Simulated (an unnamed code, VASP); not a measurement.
# Pt (110): VASP beside the unnamed code, part 2 of 3

One calculation is typed for both programs; each brings its own data sets. How far apart do they land? Of the first pair: The cell is taken from a series of runs on this material, whose earlier steps may have relaxed, scaled, displaced or heated it; both programs get it as it stands.

VASP 6.6.1 and the unnamed code.

So far: The structure; VASP: single point, PBE, pair 1.

### Step 3. The unnamed code: single point, PBE, pair 1

Level of this step: the unnamed code beside VASP: Kohn-Sham DFT, plane waves, PBE (unnamed code).

The unnamed code runs on its default PAW (the set named soft_2) files.

The same cell, functional, mesh and smearing now go to the unnamed code, which takes its cutoff from its data sets.

The input, input.yaml:

```yaml
crystal:
  lattice:
    - [2.7718585823, 0.0, 0.0]
    - [0.0, 3.92, 0.0]
    - [0.0, 0.0, 28.4733636201]
  atoms:
    - { symbol: Pt, position: [0.5, 0.5, 0.2809643464] }
    - { symbol: Pt, position: [0.0, 0.0, 0.3296389361] }
    - { symbol: Pt, position: [0.5, 0.5, 0.3783135258] }
    - { symbol: Pt, position: [0.0, 0.0, 0.4269881155] }
    - { symbol: Pt, position: [0.5, 0.5, 0.4756627052] }
    - { symbol: Pt, position: [0.0, 0.0, 0.5243372948] }
    - { symbol: Pt, position: [0.5, 0.5, 0.5730118845] }
    - { symbol: Pt, position: [0.0, 0.0, 0.6216864742] }
    - { symbol: Pt, position: [0.5, 0.5, 0.6703610639] }
    - { symbol: Pt, position: [0.0, 0.0, 0.7190356536] }
hamiltonian:
  xc: pbe
kpoints:
  mp_grid: { grid: [12, 10, 1] }
scf:
  occupations: { method: methfessel_paxton, width: 0.1 }
  convergence: { dr2_threshold: 1.0e-09 }
efield:
  axis: 3
  dipole_correction: true
output:
  write_potential: true
  write_density: true
  volumetric_format: npy
```

On the command line:

```console
$ dft run input.yaml --threads 2 --pin off --max-ram 4096MiB --backend cpu --events-out ev --progress --plain --runs-dir out
```

Numbers of over 12 decimals in the logs are rounded to 6 here.

The log of the run:

```text
Engine: dft, aarch64-unknown-linux-gnu
Pseudopotentials: kind: paw
Pseudopotential: Pt, paw, valence charge 18, recommended cutoff 420 eV (normal), Pt.paw
Functional definition: PBE
  parameter kappa = 0.804
  parameter beta = 0.066725
  exchange = pbe_x(kappa = kappa, mu = beta*pi^2/3)
  correlation = pbe_c(beta = beta)
Crystal: 10 atoms, lattice volume = 309.383 Å³
Basis set: ecut = 420 eV, 6047 PW (Γ)
Bands: 108, of which v1, the nominal top of the filled ones, is band 90 counted from 1 (89 counted from 0)
Symmetry: 4 space group operations
k-points: 42 of 120
Non-local potential: Pt, projectors of the file, l = 0: 3, l = 1: 2, l = 2: 2, l = 3: 1
PAW form: soft (Blöchl's): semilocal exchange-correlation on the pseudo side does not see the compensation charge
PAW one-centre angular grid: Pt, 590 points (default); XC on 64 Gauss nodes
Initial density: superposition of atomic densities (neutral atoms: chi_scale 0, normalization atom), corrected by the library's trained network
Initial wavefunctions: pseudopotential atomic-orbital guess
Functional: x = pbe(κ = 0.804, μ = 0.219515), c = pbe(β = 0.066725)
SCF iter   1: F=—  HF=-125227.575995 eV  |F-HF|=—  |Δ(HF+E_count)|=         —  Δρ=1.88e-2  dr2=1.87e1  ethr=1.77e-3  p=0.000 e·Å  D=5.29e-14 V/Å  ΔV_dip=-0.00 eV  dr2_dipole=4.64e-7  V_vac-E_F(+/−)=4.85/4.85 eV  ⟨swp⟩=7.5  Hψ=18926  notcnv=0  defer=115
efield: sawtooth ramp at fractional position 0.9500 (placed from the atoms, in the widest stretch of the axis that holds none; the zero of the levels goes with the place), width 0.1000; the density the first Hamiltonian is built on has a dipole p = 0.000 e·Å; the dipole correction subtracts the counter field D = 5.29e-14 V/Å, which shifts the + side's vacuum level by -0.00 eV against the − side's; the planar-averaged density in the ramp window peaks in size at 4.1e-6 e/Å³
preconditioner: auto → LDOS  [metal: Δε(μ)=0.005 eV  Ē_g=7.478 eV  σ=0.100 eV  W_gap=0.04  n_scr=74 (ndim 8)  ℏωp=21.1 eV  f_vac=0.467  D(μ)=22.74/eV (n_scr^D=254)  β→1.0]
SCF iter   2: F=—  HF=-125227.376812 eV  |F-HF|=—  |Δ(HF+E_count)|=   1.99e-1  S|Δr|=    0.00e0  Δρ=7.82e-3  dr2=1.15e0  ethr=1.77e-3  p=0.000 e·Å  D=3.52e-5 V/Å  ΔV_dip=-0.00 eV  dr2_dipole=1.23e-6  V_vac-E_F(+/−)=5.14/5.14 eV  ⟨swp⟩=1.8  Hψ=5382  notcnv=0  defer=276
SCF iter   3: F=—  HF=-125227.378920 eV  |F-HF|=—  |Δ(HF+E_count)|=   2.11e-3  S|Δr|=    0.00e0  Δρ=3.91e-3  dr2=1.65e-1  ethr=6.37e-4  p=-0.000 e·Å  D=-4.87e-5 V/Å  ΔV_dip=0.00 eV  dr2_dipole=2.06e-7  V_vac-E_F(+/−)=5.15/5.15 eV  ⟨swp⟩=1.8  Hψ=4357  notcnv=0  defer=308
SCF iter   4: F=—  HF=-125227.366780 eV  |F-HF|=—  |Δ(HF+E_count)|=   1.21e-2  S|Δr|=    0.00e0  Δρ=1.10e-3  dr2=8.40e-3  ethr=9.17e-5  p=0.000 e·Å  D=3.44e-6 V/Å  ΔV_dip=-0.00 eV  dr2_dipole=4.46e-7  V_vac-E_F(+/−)=5.23/5.23 eV  ⟨swp⟩=1.7  Hψ=4585  notcnv=0  defer=308
SCF iter   5: F=—  HF=-125227.366953 eV  |F-HF|=—  |Δ(HF+E_count)|=   1.73e-4  S|Δr|=    0.00e0  Δρ=5.83e-4  dr2=2.46e-3  ethr=4.67e-6  p=-0.000 e·Å  D=-5.16e-6 V/Å  ΔV_dip=0.00 eV  dr2_dipole=7.23e-8  V_vac-E_F(+/−)=5.25/5.25 eV  ⟨swp⟩=2.0  Hψ=6036  notcnv=0  defer=308
SCF iter   6: F=—  HF=-125227.366744 eV  |F-HF|=—  |Δ(HF+E_count)|=   2.09e-4  S|Δr|=    0.00e0  Δρ=2.86e-4  dr2=7.30e-4  ethr=1.37e-6  p=-0.000 e·Å  D=-2.51e-7 V/Å  ΔV_dip=0.00 eV  dr2_dipole=2.85e-10  V_vac-E_F(+/−)=5.26/5.26 eV  ⟨swp⟩=1.6  Hψ=4733  notcnv=0  defer=308
SCF iter   7: F=—  HF=-125227.366723 eV  |F-HF|=—  |Δ(HF+E_count)|=   2.09e-5  S|Δr|=    0.00e0  Δρ=7.08e-5  dr2=2.10e-5  ethr=4.06e-7  p=-0.000 e·Å  D=-9.11e-7 V/Å  ΔV_dip=0.00 eV  dr2_dipole=2.67e-10  V_vac-E_F(+/−)=5.27/5.27 eV  ⟨swp⟩=1.8  Hψ=5022  notcnv=0  defer=308
SCF iter   8: F=—  HF=-125227.366739 eV  |F-HF|=—  |Δ(HF+E_count)|=   1.62e-5  S|Δr|=    0.00e0  Δρ=2.52e-5  dr2=5.35e-6  ethr=1.17e-8  p=-0.000 e·Å  D=-4.88e-8 V/Å  ΔV_dip=0.00 eV  dr2_dipole=6.86e-10  V_vac-E_F(+/−)=5.27/5.27 eV  ⟨swp⟩=2.6  Hψ=7498  notcnv=0  defer=307
SCF iter   9: F=—  HF=-125227.367227 eV  |F-HF|=—  |Δ(HF+E_count)|=   4.87e-4  S|Δr|=    0.00e0  Δρ=1.11e-5  dr2=1.39e-6  ethr=2.97e-9  p=-0.000 e·Å  D=-2.95e-7 V/Å  ΔV_dip=0.00 eV  dr2_dipole=2.02e-14  V_vac-E_F(+/−)=5.27/5.27 eV  ⟨swp⟩=2.0  Hψ=6310  notcnv=0  defer=292
SCF iter  10: F=—  HF=-125227.367227 eV  |F-HF|=—  |Δ(HF+E_count)|=   9.55e-8  S|Δr|=    0.00e0  Δρ=7.02e-6  dr2=2.49e-7  ethr=7.72e-10  p=-0.000 e·Å  D=-5.35e-7 V/Å  ΔV_dip=0.00 eV  dr2_dipole=2.69e-12  V_vac-E_F(+/−)=5.27/5.27 eV  ⟨swp⟩=2.1  Hψ=6284  notcnv=0  defer=292
SCF iter  11: F=—  HF=-125227.367227 eV  |F-HF|=—  |Δ(HF+E_count)|=   1.88e-7  S|Δr|=    0.00e0  Δρ=3.24e-6  dr2=6.55e-8  ethr=1.38e-10  p=-0.000 e·Å  D=-5.12e-7 V/Å  ΔV_dip=0.00 eV  dr2_dipole=9.56e-13  V_vac-E_F(+/−)=5.27/5.27 eV  ⟨swp⟩=3.0  Hψ=7605  notcnv=0  defer=292
SCF iter  12: F=—  HF=-125227.367227 eV  |F-HF|=—  |Δ(HF+E_count)|=   1.34e-7  S|Δr|=    0.00e0  Δρ=9.57e-7  dr2=8.64e-9  ethr=3.64e-11  p=-0.000 e·Å  D=-5.26e-7 V/Å  ΔV_dip=0.00 eV  dr2_dipole=1.76e-12  V_vac-E_F(+/−)=5.27/5.27 eV  ⟨swp⟩=2.3  Hψ=5998  notcnv=0  defer=289
SCF iter  13: F=—  HF=-125227.367227 eV  |F-HF|=—  |Δ(HF+E_count)|=   2.51e-8  S|Δr|=    0.00e0  Δρ=3.78e-7  dr2=1.23e-9  ethr=4.80e-12  p=-0.000 e·Å  D=-5.21e-7 V/Å  ΔV_dip=0.00 eV  dr2_dipole=1.13e-13  V_vac-E_F(+/−)=5.27/5.27 eV  ⟨swp⟩=1.8  Hψ=5314  notcnv=0  defer=285
SCF iter  14: F=-125227.367227 eV  HF=-125227.367227 eV  |F-HF|=4.07e-10  |Δ(HF+E_count)|=  6.98e-10  S|Δr|=    0.00e0  Δρ=2.22e-7  dr2=3.30e-10  ethr=1.00e-12  p=-0.000 e·Å  D=-5.04e-7 V/Å  ΔV_dip=0.00 eV  dr2_dipole=3.05e-14  V_vac-E_F(+/−)=5.27/5.27 eV  ⟨swp⟩=11.7  Hψ=13213  notcnv=0
SCF 1 converged in 14 iterations: F = -125227.367227 eV  dr2 = 3.30e-10
  greatest PAW one-centre occupation: 1.000 electrons in one spin orbital (limit 2), on the Pt atom at site 7 (counted from 0), in its partial waves of l = 0
WARN: The output density's exchange-correlation potential varies sharply where the density is thin. Do not read a vacuum level from v_tot or v_xc, or from such a field of the output density. On a cell that repeats whose density bears no net charge and no dipole along the vacuum's axis use v_es (v_loc + v_h of the components); under efield.dipole_correction with no amplitude use v_es + v_field, which holds any externa [...]
SCF converged after 14 iterations
Stability not checked: this state was not tested for a lower state beside it, because cold or Methfessel-Paxton smearing, or corrected tetrahedra, fill the levels in a way that the test cannot read (fill_not_monotonic; see scf.lower_state_search)
Free energy (F): -125227.367227 eV
Harris-Foulkes:  -125227.367227 eV  (|F-HF|=4.07e-10)
Internal energy: -125227.365884 eV  (E = F + TS)
E sigma→0 (E₀):  -125227.366891 eV
Entropy (-TS):   -0.001343 eV (-0.134 meV/atom)
Fermi energy:    8.661275 eV
Dipole field:    D = -0.000000 V/Å  (p = -0.000001 e·Å, saw-weighted, corrected)
Work function:   Φ+ = 5.2695 eV   Φ− = 5.2695 eV
Levels:          The Fermi level and band energies are counted from a zero that moves with the ramp; work functions are not
--- Per-component energies (eV) ---
  E_band       = -3894.040948
  E_kinetic    = 6375.946790
  E_local      = -353025.304397  (includes V_loc(G=0)·N_el)
  E_nonlocal   = 2000.638368
  E_hartree    = 173332.712899
  E_xc         = -2615.314736
  E_vxc        = -3024.793469  (∫ρ·V_xc dr)
  E_paw        = -94540.771364  (= ΣΔE_a)
  E_vpaw       = -2885.958739  (= ΣTr[D̂ρ^β])
  E_aug_tail   = 0.001996  (compensation charges beyond the density's cutoff)
  E_efield     = 0.000000  (sawtooth field / dipole correction)
  E_vefield    = 0.000000  (∫n·V_field dr)
  E_ewald      = 143244.724561
  E_smearing   = -0.001343  (= −TS)
  E_closure    = -0.000000  (closes the sum)
  Σ components = -125227.367227   (vs F -125227.367227, Δ=0.00e0)
--- Band table (eV; the first three rows and the last of 42) ---
  k-point 0: bands = [... 86 lower, 7.9999, 8.1602, 8.3744, 8.6303, 8.6755, 8.7164, 8.7355, 9.0005, ... 14 higher]
  k-point 1: bands = [... 86 lower, 8.0130, 8.2889, 8.3238, 8.5685, 8.5992, 8.7107, 8.7738, 8.9909, ... 14 higher]
  k-point 2: bands = [... 86 lower, 8.0301, 8.1689, 8.2829, 8.4329, 8.6757, 8.6950, 8.7854, 8.8871, ... 14 higher]
  k-point 41: bands = [... 86 lower, 8.8003, 8.8003, 9.0309, 9.0309, 9.3207, 9.3207, 11.0422, 11.0422, ... 14 higher]
```

It took 2.1 min on 2 threads of Arm Neoverse V2, shared host; peak memory 1.6 GiB.

Reading the cycles: dr2 is the Hartree energy of the density residual (eV), the measure of convergence; HF is the Harris–Foulkes estimate of the energy, which meets the free energy F at convergence.

### Step 4. Differences

Known differences besides the potentials themselves: the data sets hold 180 valence electrons in the unnamed code (on its default PAW (the set named soft_2) files) and 100 in VASP; the cutoff is 420 eV in the unnamed code and 400 eV in VASP. Total energies have different zeros and are not compared.

The two programs side by side:

| quantity | unnamed code | VASP | difference |
| --- | --- | --- | --- |
| work function, lower of the two faces (eV) | 5.27 | 5.27 | 0.00 |
| work function, higher of the two faces (eV) | 5.27 | 5.27 | 0.00 |

Where the cell holds vacuum, a pressure given here is an average over it and none of the material.

### Step 5. The unnamed code: relaxation, PBE

The two programs are compared at the cell with which this relaxation starts, whose forces are those of its first step.

The structure compared here is the start of the unnamed-code relaxation; VASP solves that cell, so the two are compared at the walk's first step.

input.yaml: that of step 3 with these lines changed.

```diff
@@ -26,2 +26,6 @@
   dipole_correction: true
+relax:
+  f_tol: 0.01
+  max_steps: 40
+  constraints: [{ sites: [4, 5] }]
 output:
@@ -30 +34,2 @@
   volumetric_format: npy
+  elf: true
```

The log of the run:

```text
[...]
Crystal: 10 atoms, lattice volume = 309.383 Å³
Basis set: ecut = 420 eV, 6047 PW (Γ), exchange–correlation on 40×54×384 points (8 copies of the dense FFT grid, shifted against one another)
Bands: 108, of which v1, the nominal top of the filled ones, is band 90 counted from 1 (89 counted from 0)
Symmetry: 4 space group operations
k-points: 42 of 120
[...]
- { symbol: Pt, position: [1.0969375091528628e-18, 0, 0.425064] }
    - { symbol: Pt, position: [0.5, 0.500000, 0.475663] }
    - { symbol: Pt, position: [0.0, 0.0, 0.5243372948] }
    - { symbol: Pt, position: [0.5, 0.500000, 0.574936] }
    - { symbol: Pt, position: [-1.4456420555775926e-18, 0, 0.624222] }
    - { symbol: Pt, position: [0.5, 0.500000, 0.677698] }
    - { symbol: Pt, position: [-1.15334067577833e-18, 0, 0.721058] }
[key lines of the parts left out:]
SCF converged after 10 iterations
Free energy (F): -125227.560725 eV
Fermi energy:    8.619048 eV
Dipole field:    D = 0.000001 V/Å  (p = 0.000001 e·Å, saw-weighted, corrected)
Work function:   Φ+ = 5.3201 eV   Φ− = 5.3201 eV
```

Elapsed: 5.8 min, on 2 threads of Arm Neoverse V2, shared host; peak memory 1.5 GiB.

### Step 6. VASP: single point, PBE, start cell, pair 2

The same cell, functional, mesh and smearing now go to VASP, with its own data sets.

The input, INCAR:

```
SYSTEM = Pt
PREC = Accurate
ENCUT = 400
EDIFF = 1E-06
NELM = 120
ISMEAR = 1
SIGMA = 0.1
LREAL = .FALSE.
ALGO = Normal
GGA = PE
NBANDS = 62
LASPH = .TRUE.
LORBIT = 11
LWAVE = .FALSE.
LCHARG = .FALSE.
ISIF = 2
LDIPOL = .TRUE.
IDIPOL = 3
DIPOL = 0.5 0.5 0.5
LVHAR = .TRUE.
GGA_COMPAT = .FALSE.
NELMDL = -8
KPAR = 2
```

The input, POSCAR:

```
Pt
1.0
    2.7718585823      0.0000000000      0.0000000000
    0.0000000000      3.9200000000      0.0000000000
    0.0000000000      0.0000000000     28.4733636201
Pt
10
Direct
    0.4999998950      0.5000000000      0.2809643464
    0.9999998950      1.0000000000      0.3296389434
    0.4999998950      0.5000000000      0.3783135404
    0.9999998950      1.0000000000      0.4269881199
    0.4999998950      0.5000000000      0.4756627170
    0.9999998950      1.0000000000      0.5243372964
    0.4999998950      0.5000000000      0.5730118934
    0.9999998950      1.0000000000      0.6216864728
    0.4999998950      0.5000000000      0.6703610698
    0.9999998950      1.0000000000      0.7190356669
```

The input, KPOINTS:

```
Automatic mesh
0
Gamma
12 10 1
0 0 0
```

The projector-augmented-wave data sets are Pt (PBE family, release 64).

On the command line:

```console
$ mpirun -np 2 vasp_std
```

The log of the run:

```text
[... set-up lines as in an earlier step ...]
 entering main loop
       N       E                     dE             d eps       ncg     rms          rms(c)
DAV:   1     0.589548280532E+03    0.58955E+03   -0.41012E+04  5240   0.116E+03
DAV:   2    -0.292469606067E+02   -0.61880E+03   -0.57667E+03  6192   0.273E+02
DAV:   3    -0.610173440541E+02   -0.31770E+02   -0.29517E+02  6192   0.563E+01
DAV:   4    -0.620498486045E+02   -0.10325E+01   -0.10114E+01  6328   0.101E+01
[...]
DAV:  32    -0.582310399171E+02   -0.30234E-05   -0.32747E-07  3216   0.226E-03    0.141E-03
DAV:  33    -0.582310413716E+02   -0.14544E-05   -0.10120E-07  3208   0.115E-03    0.862E-04
DAV:  34    -0.582310419591E+02   -0.58747E-06   -0.20171E-08  3094   0.399E-04
   1 F= -.58231042E+02 E0= -.58230635E+02  d E =-.121949E-02
```

From OUTCAR (step 6):

```text
  Total        0.7644106      3.7589119      4.6471991      0.0000000      0.0000000      0.0000000
  in kB        3.9585975     19.4660045     24.0661129      0.0000000      0.0000000      0.0000000
  external PRESSURE =      15.8302383 kB  Pullay stress =       0.0000000 kB

 POSITION                                       TOTAL-FORCE (eV/Angst)
 -----------------------------------------------------------------------------------
      1.38593      1.96000      8.00000         0.000000      0.000000      0.479438
      2.77186      0.00000      9.38593         0.000000      0.000000     -1.135201
      1.38593      1.96000     10.77186         0.000000      0.000000     -0.036967
      2.77186      0.00000     12.15779         0.000000      0.000000      0.147513
      1.38593      1.96000     13.54372         0.000000      0.000000     -0.081865
      2.77186      0.00000     14.92965         0.000000      0.000000      0.081865
      1.38593      1.96000     16.31558         0.000000      0.000000     -0.147513
      2.77186      0.00000     17.70150         0.000000      0.000000      0.036967
      1.38593      1.96000     19.08743         0.000000      0.000000      1.135201
      2.77186      0.00000     20.47336         0.000000      0.000000     -0.479438
 -----------------------------------------------------------------------------------
    total drift:                                0.000477      0.000000     -0.000064

  FREE ENERGIE OF THE ION-ELECTRON SYSTEM (eV)
  ---------------------------------------------------
  free  energy   TOTEN  =       -58.2310419591 eV

  energy  without entropy=      -58.2298224677  energy(sigma->0) =      -58.23063546

[... 2 parts as in an earlier step ...]

[... 1 further part left out ...]
[key lines of the parts left out:]
E-fermi :   2.7399
```

(Continued in part 3 of 3.)

[Lines on the potential files, build, host, timing and source positions are cut from VASP's logs without a mark.]

[Logs are printed without paths, hosts, clocks, repeated set-up lines and the standing remarks that a program may print on its own settings, such as how far it seeks lower states.]

[Hosts, paths, dates, database ids (printed as entryN), source tags and the programs' standing remarks are cut or masked in the printed files.]

[VASP runs that did not converge can be left out without a line of their own.]
